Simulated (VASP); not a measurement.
Level of theory: PBE GGA, VASP's PBE PAW potentials (set 64) (plane waves; VASP).

VASP input:

File KPOINTS:
```
K-points
0
G
1 1 1
```

**INCAR**
```
SYSTEM = GaIn31P32
PREC = Normal
ENCUT = 400
EDIFF = 1E-5
NELM = 100
ALGO = Fast
LREAL = Auto
LASPH = .TRUE.
ISMEAR = 0
SIGMA = 0.05
GGA = PE
LMAXMIX = 4
LWAVE = .TRUE.
LCHARG = .FALSE.
NELMIN = 4
ISYM = 0
NELECT = 257.0
ISPIN = 2
NUPDOWN = 1
MAGMOM = 64*0.0156
LORBIT = 10
IBRION = 2
ISIF = 2
NSW = 60
EDIFFG = -0.03
```

### POSCAR
```
GaIn31P32
1.0
 11.9995217332   0.0000000000   0.0000000000
  0.0000000000  11.9995217332   0.0000000000
  0.0000000000   0.0000000000  11.9995217332
In P Ga
31 32 1
Direct
  0.5000000000   0.0000000000   0.0000000000
  0.7500000000   0.2500000000   0.0000000000
  0.7500000000   0.0000000000   0.2500000000
  0.0000000000   0.0000000000   0.0000000000
  0.2500000000   0.2500000000   0.0000000000
  0.5000000000   0.5000000000   0.0000000000
  0.7500000000   0.7500000000   0.0000000000
  0.2500000000   0.0000000000   0.2500000000
  0.5000000000   0.2500000000   0.2500000000
  0.7500000000   0.5000000000   0.2500000000
  0.5000000000   0.0000000000   0.5000000000
  0.7500000000   0.2500000000   0.5000000000
  0.7500000000   0.0000000000   0.7500000000
  0.0000000000   0.5000000000   0.0000000000
  0.2500000000   0.7500000000   0.0000000000
  0.0000000000   0.2500000000   0.2500000000
  0.2500000000   0.5000000000   0.2500000000
  0.5000000000   0.7500000000   0.2500000000
  0.0000000000   0.0000000000   0.5000000000
  0.2500000000   0.2500000000   0.5000000000
  0.7500000000   0.7500000000   0.5000000000
  0.2500000000   0.0000000000   0.7500000000
  0.5000000000   0.2500000000   0.7500000000
  0.7500000000   0.5000000000   0.7500000000
  0.0000000000   0.7500000000   0.2500000000
  0.0000000000   0.5000000000   0.5000000000
  0.2500000000   0.7500000000   0.5000000000
  0.0000000000   0.2500000000   0.7500000000
  0.2500000000   0.5000000000   0.7500000000
  0.5000000000   0.7500000000   0.7500000000
  0.0000000000   0.7500000000   0.7500000000
  0.6250000000   0.1250000000   0.1250000000
  0.8750000000   0.3750000000   0.1250000000
  0.8750000000   0.1250000000   0.3750000000
  0.1250000000   0.1250000000   0.1250000000
  0.3750000000   0.3750000000   0.1250000000
  0.6250000000   0.6250000000   0.1250000000
  0.8750000000   0.8750000000   0.1250000000
  0.3750000000   0.1250000000   0.3750000000
  0.6253970000   0.3789800000   0.3783840000
  0.8750000000   0.6250000000   0.3750000000
  0.6250000000   0.1250000000   0.6250000000
  0.8750000000   0.3750000000   0.6250000000
  0.8750000000   0.1250000000   0.8750000000
  0.1250000000   0.6250000000   0.1250000000
  0.3750000000   0.8750000000   0.1250000000
  0.1250000000   0.3750000000   0.3750000000
  0.3759010000   0.6266260000   0.3753440000
  0.6250000000   0.8750000000   0.3750000000
  0.1250000000   0.1250000000   0.6250000000
  0.3760340000   0.3789900000   0.6264110000
  0.6229730000   0.6215120000   0.6264810000
  0.8750000000   0.8750000000   0.6250000000
  0.3750000000   0.1250000000   0.8750000000
  0.6250000000   0.3750000000   0.8750000000
  0.8750000000   0.6250000000   0.8750000000
  0.1250000000   0.8750000000   0.3750000000
  0.1250000000   0.6250000000   0.6250000000
  0.3750000000   0.8750000000   0.6250000000
  0.1250000000   0.3750000000   0.8750000000
  0.3750000000   0.6250000000   0.8750000000
  0.6250000000   0.8750000000   0.8750000000
  0.1250000000   0.8750000000   0.8750000000
  0.4995470000   0.4976530000   0.5032850000
```

POTCAR, in this order: In P Ga (PBE.64 set). Program: vasp_gam.

Output

### OSZICAR
```
...
DAV:   4    -0.274315039470E+03   -0.63373E+01   -0.62913E+01   744   0.147E+01
DAV:   5    -0.274536573100E+03   -0.22153E+00   -0.22099E+00   856   0.273E+00    0.306E+01
RMM:   6    -0.261333580781E+03    0.13203E+02   -0.26098E+01   644   0.650E+00    0.178E+01
RMM:   7    -0.260547311330E+03    0.78627E+00   -0.29957E+01   644   0.670E+00    0.623E+00
RMM:   8    -0.260019955650E+03    0.52736E+00   -0.30628E+00   644   0.309E+00    0.377E+00
RMM:   9    -0.260079796675E+03   -0.59841E-01   -0.93882E-01   644   0.160E+00    0.118E+00
RMM:  10    -0.260050859081E+03    0.28938E-01   -0.24668E-01   650   0.823E-01    0.682E-01
RMM:  11    -0.260057053908E+03   -0.61948E-02   -0.44023E-02   676   0.385E-01    0.315E-01
RMM:  12    -0.260056762447E+03    0.29146E-03   -0.13303E-02   650   0.206E-01    0.192E-01
RMM:  13    -0.260057086799E+03   -0.32435E-03   -0.28387E-03   660   0.101E-01    0.193E-01
RMM:  14    -0.260057123040E+03   -0.36241E-04   -0.73446E-04   753   0.454E-02    0.303E-01
RMM:  15    -0.260057047286E+03    0.75754E-04   -0.12317E-03   644   0.532E-02    0.291E-02
RMM:  16    -0.260057096230E+03   -0.48944E-04   -0.26016E-04   669   0.258E-02    0.333E-02
RMM:  17    -0.260057099472E+03   -0.32423E-05   -0.41968E-05   486   0.106E-02
   1 F= -.26005710E+03 E0= -.26005710E+03  d E =-.260057E+03  mag=     1.0000
       N       E                     dE             d eps       ncg     rms          rms(c)
DAV:   1    -0.260170973375E+03   -0.11388E+00   -0.41431E+00   727   0.327E+00    0.106E+00
RMM:   2    -0.260192258278E+03   -0.21285E-01   -0.24748E-01   644   0.957E-01    0.244E-01
RMM:   3    -0.260195729160E+03   -0.34709E-02   -0.42563E-02   651   0.437E-01    0.204E-01
RMM:   4    -0.260196082751E+03   -0.35359E-03   -0.83234E-03   729   0.195E-01    0.174E-01
RMM:   5    -0.260195957462E+03    0.12529E-03   -0.20761E-03   645   0.859E-02    0.465E-02
RMM:   6    -0.260196020688E+03   -0.63226E-04   -0.60889E-04   686   0.447E-02    0.301E-02
RMM:   7    -0.260195995066E+03    0.25621E-04   -0.14207E-04   598   0.200E-02    0.197E-02
RMM:   8    -0.260195999754E+03   -0.46875E-05   -0.96931E-05   572   0.142E-02
   2 F= -.26019600E+03 E0= -.26019600E+03  d E =-.138900E+00  mag=     1.0000
       N       E                     dE             d eps       ncg     rms          rms(c)
DAV:   1    -0.260232287283E+03   -0.36292E-01   -0.66781E+00   676   0.409E+00    0.145E+00
RMM:   2    -0.260266092881E+03   -0.33806E-01   -0.39523E-01   644   0.121E+00    0.320E-01
RMM:   3    -0.260271390931E+03   -0.52981E-02   -0.67656E-02   651   0.551E-01    0.276E-01
RMM:   4    -0.260271856973E+03   -0.46604E-03   -0.12787E-02   710   0.245E-01    0.224E-01
RMM:   5    -0.260271732008E+03    0.12496E-03   -0.33361E-03   645   0.110E-01    0.610E-02
RMM:   6    -0.260271811408E+03   -0.79400E-04   -0.89656E-04   714   0.559E-02    0.320E-02
RMM:   7    -0.260271783230E+03    0.28178E-04   -0.17247E-04   613   0.227E-02    0.260E-02
RMM:   8    -0.260271787089E+03   -0.38589E-05   -0.89537E-05   573   0.145E-02
   3 F= -.26027179E+03 E0= -.26027179E+03  d E =-.214688E+00  mag=     1.0000
       N       E                     dE             d eps       ncg     rms          rms(c)
DAV:   1    -0.260272215734E+03   -0.43250E-03   -0.14472E-01   760   0.594E-01    0.200E-01
RMM:   2    -0.260272921171E+03   -0.70544E-03   -0.83571E-03   644   0.175E-01    0.490E-02
RMM:   3    -0.260273032064E+03   -0.11089E-03   -0.14493E-03   651   0.801E-02    0.336E-02
RMM:   4    -0.260273042621E+03   -0.10557E-04   -0.26940E-04   655   0.356E-02    0.268E-02
RMM:   5    -0.260273041096E+03    0.15248E-05   -0.66945E-05   544   0.161E-02
   4 F= -.26027304E+03 E0= -.26027304E+03  d E =-.215942E+00  mag=     1.0000
       N       E                     dE             d eps       ncg     rms          rms(c)
DAV:   1    -0.260306476739E+03   -0.33434E-01   -0.12392E+00   708   0.187E+00    0.660E-01
RMM:   2    -0.260313169746E+03   -0.66930E-02   -0.91726E-02   645   0.596E-01    0.163E-01
RMM:   3    -0.260314751947E+03   -0.15822E-02   -0.20223E-02   693   0.278E-01    0.146E-01
RMM:   4    -0.260314579047E+03    0.17290E-03   -0.23715E-03   650   0.112E-01    0.813E-02
RMM:   5    -0.260314582965E+03   -0.39178E-05   -0.11746E-03   646   0.643E-02    0.300E-02
RMM:   6    -0.260314573945E+03    0.90206E-05   -0.20787E-04   676   0.304E-02    0.239E-02
RMM:   7    -0.260314567834E+03    0.61111E-05   -0.12626E-04   611   0.172E-02    0.115E-02
RMM:   8    -0.260314569433E+03   -0.15993E-05   -0.21735E-05   410   0.888E-03
   5 F= -.26031457E+03 E0= -.26031457E+03  d E =-.415283E-01  mag=     1.0000
       N       E                     dE             d eps       ncg     rms          rms(c)
DAV:   1    -0.260318089881E+03   -0.35220E-02   -0.88681E-01   692   0.158E+00    0.560E-01
RMM:   2    -0.260322921191E+03   -0.48313E-02   -0.65878E-02   645   0.502E-01    0.140E-01
RMM:   3    -0.260324035522E+03   -0.11143E-02   -0.14348E-02   689   0.234E-01    0.121E-01
RMM:   4    -0.260323920144E+03    0.11538E-03   -0.17432E-03   649   0.954E-02    0.675E-02
RMM:   5    -0.260323924748E+03   -0.46042E-05   -0.78576E-04   646   0.536E-02    0.247E-02
RMM:   6    -0.260323921639E+03    0.31087E-05   -0.15407E-04   670   0.253E-02    0.202E-02
RMM:   7    -0.260323920801E+03    0.83786E-06   -0.87625E-05   582   0.142E-02
   6 F= -.26032392E+03 E0= -.26032392E+03  d E =-.508797E-01  mag=     1.0000
       N       E                     dE             d eps       ncg     rms          rms(c)
DAV:   1    -0.260323994771E+03   -0.73131E-04   -0.18005E-02   776   0.226E-01    0.769E-02
RMM:   2    -0.260324096072E+03   -0.10130E-03   -0.13865E-03   645   0.724E-02    0.198E-02
RMM:   3    -0.260324117815E+03   -0.21744E-04   -0.28878E-04   682   0.334E-02    0.166E-02
RMM:   4    -0.260324115169E+03    0.26458E-05   -0.35670E-05   443   0.135E-02
   7 F= -.26032412E+03 E0= -.26032411E+03  d E =-.510741E-01  mag=     1.0000
       N       E                     dE             d eps       ncg     rms          rms(c)
DAV:   1    -0.260331712481E+03   -0.75947E-02   -0.49491E-01   702   0.122E+00    0.432E-01
RMM:   2    -0.260334672724E+03   -0.29602E-02   -0.35904E-02   644   0.391E-01    0.965E-02
RMM:   3    -0.260335250913E+03   -0.57819E-03   -0.67148E-03   665   0.183E-01    0.848E-02
RMM:   4    -0.260335227915E+03    0.22998E-04   -0.98185E-04   657   0.787E-02    0.532E-02
RMM:   5    -0.260335224003E+03    0.39120E-05   -0.40946E-04   648   0.408E-02    0.150E-02
RMM:   6    -0.260335224747E+03   -0.74471E-06   -0.80613E-05   615   0.194E-02
   8 F= -.26033522E+03 E0= -.26033522E+03  d E =-.111096E-01  mag=     1.0000
       N       E                     dE             d eps       ncg     rms          rms(c)
DAV:   1    -0.260335773142E+03   -0.54914E-03   -0.11086E-01   735   0.578E-01    0.202E-01
RMM:   2    -0.260336455821E+03   -0.68268E-03   -0.81990E-03   644   0.187E-01    0.463E-02
RMM:   3    -0.260336589711E+03   -0.13389E-03   -0.15450E-03   667   0.872E-02    0.445E-02
RMM:   4    -0.260336583434E+03    0.62769E-05   -0.22416E-04   660   0.374E-02    0.268E-02
RMM:   5    -0.260336583716E+03   -0.28153E-06   -0.99492E-05   639   0.197E-02
   9 F= -.26033658E+03 E0= -.26033658E+03  d E =-.124685E-01  mag=     1.0000
       N       E                     dE             d eps       ncg     rms          rms(c)
DAV:   1    -0.260337837895E+03   -0.12545E-02   -0.97925E-02   710   0.547E-01    0.197E-01
RMM:   2    -0.260338443726E+03   -0.60583E-03   -0.74674E-03   645   0.179E-01    0.445E-02
RMM:   3    -0.260338581813E+03   -0.13809E-03   -0.15573E-03   686   0.841E-02    0.426E-02
RMM:   4    -0.260338575785E+03    0.60279E-05   -0.19446E-04   658   0.347E-02    0.274E-02
RMM:   5    -0.260338573500E+03    0.22846E-05   -0.12093E-04   643   0.204E-02    0.919E-03
RMM:   6    -0.260338572706E+03    0.79472E-06   -0.17050E-05   394   0.971E-03
  10 F= -.26033857E+03 E0= -.26033857E+03  d E =-.198899E-02  mag=     1.0000
```

### OUTCAR
```
------------------------ aborting loop because EDIFF is reached ----------------------------------------
  FORCE on cell =-STRESS in cart. coord.  units (eV):
  Direction    XX          YY          ZZ          XY          YZ          ZX
  --------------------------------------------------------------------------------------
  Total       10.3024568     10.3851659     10.3711835     -0.0178923      0.0061909      0.0099365
  in kB        9.5534355      9.6301314      9.6171655     -0.0165915      0.0057408      0.0092141
  external PRESSURE =       9.6002441 kB  Pullay stress =       0.0000000 kB
  volume of cell :     1727.79
      direct lattice vectors                 reciprocal lattice vectors
    11.999521733  0.000000000  0.000000000     0.083336655  0.000000000  0.000000000
     0.000000000 11.999521733  0.000000000     0.000000000  0.083336655  0.000000000
     0.000000000  0.000000000 11.999521733     0.000000000  0.000000000  0.083336655
  FREE ENERGIE OF THE ION-ELECTRON SYSTEM (eV)
  ---------------------------------------------------
  free  energy   TOTEN  =      -260.3385727055 eV

  energy  without entropy=     -260.3385721470  energy(sigma->0) =     -260.33857243

 total charge

# of ion       s       p       d       tot
------------------------------------------
    1        1.174   1.338   0.211   2.722
    2        1.174   1.366   0.217   2.756
    3        1.173   1.364   0.216   2.754
    4        1.173   1.370   0.218   2.761
    5        1.173   1.365   0.216   2.754
    6        1.172   1.368   0.217   2.757
    7        1.174   1.365   0.217   2.755
    8        1.173   1.364   0.216   2.754
    9        1.173   1.354   0.213   2.740
   10        1.172   1.351   0.212   2.736
   11        1.172   1.368   0.217   2.757
   12        1.172   1.352   0.212   2.736
   13        1.174   1.366   0.217   2.756
   14        1.174   1.337   0.211   2.721
   15        1.174   1.365   0.217   2.755
   16        1.173   1.364   0.216   2.754
   17        1.173   1.354   0.213   2.739
   18        1.172   1.351   0.212   2.736
   19        1.174   1.338   0.211   2.722
   20        1.173   1.353   0.213   2.739
   21        1.173   1.353   0.213   2.739
   22        1.174   1.366   0.217   2.756
   23        1.173   1.352   0.212   2.737
   24        1.172   1.351   0.212   2.735
   25        1.173   1.364   0.216   2.754
   26        1.172   1.368   0.217   2.757
   27        1.173   1.353   0.213   2.738
   28        1.174   1.365   0.217   2.756
   29        1.172   1.351   0.212   2.735
   30        1.172   1.351   0.212   2.736
   31        1.174   1.366   0.217   2.756
   32        1.035   1.473   0.000   2.508
   33        1.035   1.473   0.000   2.508
   34        1.035   1.473   0.000   2.508
   35        1.034   1.477   0.000   2.511
   36        1.033   1.478   0.000   2.511
   37        1.033   1.477   0.000   2.511
   38        1.034   1.477   0.000   2.511
   39        1.033   1.478   0.000   2.511
   40        1.034   1.467   0.000   2.502
   41        1.033   1.477   0.000   2.511
   42        1.033   1.477   0.000   2.511
   43        1.033   1.477   0.000   2.510
   44        1.034   1.477   0.000   2.511
   45        1.035   1.473   0.000   2.508
   46        1.035   1.473   0.000   2.508
   47        1.033   1.478   0.000   2.511
   48        1.034   1.467   0.000   2.502
   49        1.033   1.477   0.000   2.511
   50        1.035   1.473   0.000   2.508
   51        1.034   1.467   0.000   2.502
   52        1.034   1.468   0.000   2.502
   53        1.035   1.473   0.000   2.508
   54        1.035   1.473   0.000   2.508
   55        1.033   1.477   0.000   2.511
   56        1.035   1.473   0.000   2.508
   57        1.035   1.472   0.000   2.508
   58        1.033   1.477   0.000   2.511
   59        1.033   1.477   0.000   2.511
   60        1.035   1.472   0.000   2.507
   61        1.033   1.477   0.000   2.510
   62        1.035   1.473   0.000   2.508
   63        1.034   1.478   0.000   2.511
   64        1.055   1.098   0.140   2.292
--------------------------------------------------
tot         70.510  90.371   6.790 167.670

 magnetization (x)

# of ion       s       p       d       tot
------------------------------------------
    1        0.017   0.000  -0.000   0.017
    2        0.013   0.000  -0.000   0.013
    3        0.013   0.000  -0.000   0.013
    4        0.012   0.000  -0.000   0.011
    5        0.013   0.000  -0.000   0.013
    6        0.011   0.000  -0.000   0.011
    7        0.013   0.000  -0.000   0.013
    8        0.013   0.000  -0.000   0.013
    9        0.013   0.000  -0.000   0.014
   10        0.013   0.000  -0.000   0.014
   11        0.011   0.000  -0.000   0.011
   12        0.013   0.000  -0.000   0.014
   13        0.013   0.000  -0.000   0.013
   14        0.017   0.000  -0.000   0.017
   15        0.013   0.000  -0.000   0.013
   16        0.013   0.000  -0.000   0.013
   17        0.014   0.000  -0.000   0.014
...
```
(Selected blocks of OUTCAR.)

**CONTCAR**
```
GaIn31P32
   1.00000000000000
    11.9995217331999999    0.0000000000000000    0.0000000000000000
     0.0000000000000000   11.9995217331999999    0.0000000000000000
     0.0000000000000000    0.0000000000000000   11.9995217331999999
  In              P               Ga
    31    32     1
Direct
     0.4999991513900477    0.0003278392861677    0.0000827326583628
     0.7500096110978020    0.2497491901588287    0.0003992940386957
     0.7499308322467922    0.9999426946409712    0.2502023731314115
     0.9999830594129359    0.9999729690972742    0.9999606448735411
     0.2503238053162483    0.2501644123620154    0.0003127355074053
     0.4999159401670700    0.4998163077708506    0.0002302924536371
     0.7499198466077321    0.7499952841072238    0.9999078656459021
     0.2502422356453317    0.0002958905690565    0.2502525249367042
     0.5006002864371430    0.2525372101441873    0.2525732668089076
     0.7478344236716172    0.4997977604338124    0.2523896284259751
     0.4999424172120482    0.0000313000836459    0.4999471823797634
     0.7478406664653635    0.2522834389989950    0.4997154431802291
     0.7499136267858105    0.9999012776742597    0.7499498394289942
     0.9998756631333781    0.4999204412599025    0.0003049416289211
     0.2498047098238145    0.7501789158770263    0.0003833819145435
     0.0001604746815383    0.2502118131721073    0.2501849082390955
     0.2523999786037637    0.5005968456528255    0.2523821376585578
     0.4997184333954801    0.7478935440708985    0.2521592773094944
     0.9997714095165996    0.0001053804471471    0.5000352860823676
     0.2522313392011707    0.2523593972486605    0.5005976162487915
     0.7475868961299753    0.7475298582126694    0.5007854075031831
     0.2500212332339190    0.0000467422661821    0.7499804516642388
     0.4996487159199083    0.2521795297884702    0.7479061774826180
     0.7479759075034054    0.5001385207348908    0.7481356412757475
     0.0000364297521420    0.7500505500650934    0.2501081918592453
     0.0000480127148997    0.4999523517000888    0.4998295593889615
     0.2521267832017991    0.7479185424493349    0.4995836019132499
     0.0002478957103329    0.2498486437827726    0.7500255526121943
     0.2518674395017317    0.5000058243007712    0.7481970346818509
     0.5003028142178709    0.7478735294178115    0.7480249769310772
     0.9997985819045834    0.7501547025798976    0.7498613404939801
     0.6246196582050747    0.1260489690042836    0.1263359497869658
     0.8738613912283548    0.3752792891195433    0.1262781568541825
     0.8738928239005229    0.1261928848774320    0.3752832401423649
     0.1249977270090053    0.1250047434467169    0.1250028416718856
     0.3751619805500804    0.3750854020628470    0.1256735718575738
     0.6249532585696114    0.6249386983192531    0.1252002172554180
     0.8749918527310856    0.8750461314812994    0.1249611655323394
     0.3752133548467110    0.1256270397233685    0.3752292238445467
     0.6176610071329786    0.3826340193090860    0.3827076809257022
     0.8747237955048400    0.6251820065327350    0.3753166988278452
     0.6249007475852841    0.1252113219567396    0.6249332561670400
     0.8750320804791947    0.3749789492409062    0.6250711706262246
     0.8750081704421246    0.1249226052248086    0.8750297883004390
     0.1260003290750362    0.6246575087879663    0.1261894686939599
     0.3753323205023913    0.8741349516381072    0.1261672380388133
     0.1255681578399338    0.3751515680995983    0.3750986079705455
     0.3823631996542630    0.6179622384489160    0.3823815432099351
     0.6250971617532464    0.8746369252602403    0.3753832939938798
     0.1260761691241826    0.1259462145026183    0.6246773150198213
     0.3819753693310031    0.3823891525898509    0.6182632742745966
     0.6176911501825075    0.6175306168587751    0.6183212581848654
     0.8738303560364498    0.8740354929637554    0.6246970552191761
     0.3752220077301835    0.1261114262306687    0.8739699381345549
     0.6250005610673272    0.3747579373700127    0.8751628328850923
     0.8740661812863590    0.6247672027336193    0.8740444249405859
     0.1260572576351414    0.8741351918279873    0.3753011587647677
     0.1250383360171647    0.6251427184343654    0.6247964130296186
     0.3750441499054242    0.8748286771196571    0.6249916152745282
     0.1260237528486451    0.3752145575508570    0.8741784912399309
     0.3749446630226563    0.6251216109588266    0.8752735102591177
     0.6246634670127454    0.8741015127104729    0.8740442842947239
     0.1249333382697494    0.8750520188144034    0.8750017077484799
     0.4998276029184643    0.5001507084464490    0.5005292986728209
```

The cell is charged, with a uniform compensating background. The supercell is sampled at Γ alone, which is coarse: total energies, pressure and levels can be off, energies of defects by several tenths of an eV.

The cell is a supercell with a defect, built from InP (zinc blende): Ga_In, charge -1. Ga and In have the same valence, and the extra electron isn't bound to the defect: it is spread over the whole cell in the conduction band, with site moments of only about 0.01 μB. So this is a neutral Ga_In plus a free carrier, not a true charge state of the defect.
